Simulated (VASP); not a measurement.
OSZICAR of a VASP run on Mg₂Si (antifluorite):

**OSZICAR**
```
       N       E                     dE             d eps       ncg     rms          rms(c)
DAV:   1     0.480323236695E+01    0.48032E+01   -0.27349E+03   480   0.686E+02
DAV:   2    -0.920357825477E+01   -0.14007E+02   -0.13399E+02   696   0.636E+01
DAV:   3    -0.944809593368E+01   -0.24452E+00   -0.24452E+00   600   0.999E+00
DAV:   4    -0.944932005983E+01   -0.12241E-02   -0.12241E-02   808   0.821E-01
DAV:   5    -0.944932172291E+01   -0.16631E-05   -0.16631E-05   600   0.252E-02    0.352E+00
DAV:   6    -0.895162155370E+01    0.49770E+00   -0.12497E+00   504   0.466E+00    0.198E+00
DAV:   7    -0.888200411537E+01    0.69617E-01   -0.40614E-01   680   0.286E+00    0.926E-01
DAV:   8    -0.888186669361E+01    0.13742E-03   -0.10746E-02   560   0.781E-01    0.237E-01
DAV:   9    -0.888186104368E+01    0.56499E-05   -0.13794E-04   728   0.887E-02    0.157E-01
DAV:  10    -0.888194674365E+01   -0.85700E-04   -0.18471E-04   552   0.800E-02    0.566E-02
DAV:  11    -0.888194154337E+01    0.52003E-05   -0.85904E-06   584   0.150E-02    0.279E-02
DAV:  12    -0.888194065507E+01    0.88831E-06   -0.10934E-05   560   0.161E-02    0.504E-03
DAV:  13    -0.888194077465E+01   -0.11959E-06   -0.46503E-07   632   0.404E-03    0.256E-03
DAV:  14    -0.888194079476E+01   -0.20110E-07   -0.29088E-08   400   0.101E-03
   1 F= -.88819408E+01 E0= -.88819356E+01  d E =-.104872E-04
```

Question: Which electronic solver shows in the log?

Answer: It is blocked Davidson (ALGO = Normal, or the opening steps of other solvers). The INCAR had ALGO = Normal.

Question: Can the final energy be trusted as converged?

Answer: The run converged. It stopped with EDIFF = 1E-7, NELM = 100 (PBE GGA, plane waves, VASP's PBE PAW potentials (set 64)).

The compound is Mg2Si in the antifluorite structure. This cell was strained or had an atom moved on purpose.
